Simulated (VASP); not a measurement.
BBi (relaxed from the CsCl type structure, space group Pm-3m) relaxed at rising pressure, in one space group throughout; other phases were not tried. The pressures are those reached. Level of theory: PBEsol GGA, VASP's PBE PAW potentials (set 64) (plane waves; VASP).

| P (GPa) | V (Å³/atom) | k-mesh |
|---|---|---|
| 0.07 | 18.196 | 11×11×11 |
| 5.05 | 17.264 | 11×11×11 |
| 10.03 | 16.546 | 11×11×11 |
| 19.99 | 15.358 | 12×12×12 |
| 29.84 | 14.557 | 12×12×12 |

The change of mesh leaves a small step in the series, which may be as large as the miss of a fit.

**Question.** Fit an equation of state and predict the volume at 44.81 GPa.

**Answer.** Least squares on the third-order Birch-Murnaghan form, P = (3B0/2)(y⁷ − y⁵)[1 + (3/4)(B′ − 4)(y² − 1)] with y = (V0/V)^(1/3), gives V0 = 18.229 Å³/atom, B0 = 83 GPa and B′ = 4.1, and so 13.591 Å³/atom. The run gave 13.661 Å³/atom, +0.5 % from the fit.

Pressures at which the relaxation failed are left out.

The structure was generated: BBi was put into the CsCl type type (Pm-3m), which need not be its known phase.
